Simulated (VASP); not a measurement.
OSZICAR of a VASP run on Zn₃₆FO₃₅:

OSZICAR:
```
       N       E                     dE             d eps       ncg     rms          rms(c)
DAV:   1    -0.404625387514E+03   -0.40463E+03   -0.23786E+01   954   0.430E+01    0.103E+01
DAV:   2    -0.404439408289E+03    0.18598E+00   -0.11600E+01   936   0.143E+01    0.347E+00
DAV:   3    -0.404470383624E+03   -0.30975E-01   -0.95178E-01  1029   0.433E+00    0.194E+00
DAV:   4    -0.404475294849E+03   -0.49112E-02   -0.15629E-01   894   0.957E-01    0.110E+00
DAV:   5    -0.404470583895E+03    0.47110E-02   -0.57936E-03   984   0.374E-01    0.653E-01
DAV:   6    -0.404468594739E+03    0.19892E-02   -0.12869E-03  1074   0.163E-01    0.390E-01
DAV:   7    -0.404468054052E+03    0.54069E-03   -0.93848E-04   930   0.767E-02    0.235E-01
DAV:   8    -0.404467869085E+03    0.18497E-03   -0.16882E-04   867   0.370E-02    0.136E-01
DAV:   9    -0.404467795261E+03    0.73825E-04   -0.27789E-05   624   0.354E-02    0.806E-02
DAV:  10    -0.404467769261E+03    0.25999E-04   -0.39416E-05   696   0.176E-02    0.474E-02
DAV:  11    -0.404467758520E+03    0.10741E-04   -0.91719E-06   453   0.102E-02    0.286E-02
DAV:  12    -0.404467753266E+03    0.52538E-05   -0.36561E-06   453   0.105E-02
   1 F= -.40446775E+03 E0= -.40446775E+03  d E =-.106208E-16
```

Problem. Which electronic solver shows in the log?

Solution. It is blocked Davidson (ALGO = Normal, or the opening steps of other solvers). The INCAR had ALGO = Normal.

Problem. Can the final energy be trusted as converged?

Solution. The run converged. It stopped with EDIFF = 1E-5, NELM = 50 (HSE06 screened hybrid, plane waves, VASP's PBE PAW potentials (set 64)).  The cell is charged, with a uniform compensating background. The supercell is sampled at Γ alone, which is coarse: total energies, pressure and levels can be off, energies of defects by several tenths of an eV.

The cell is a supercell with a defect, built from ZnO (wurtzite): F_O, charge -1. The cell's shape comes from a PBE relaxation. The run is not spin-polarised, so no state with unpaired spins was tried.
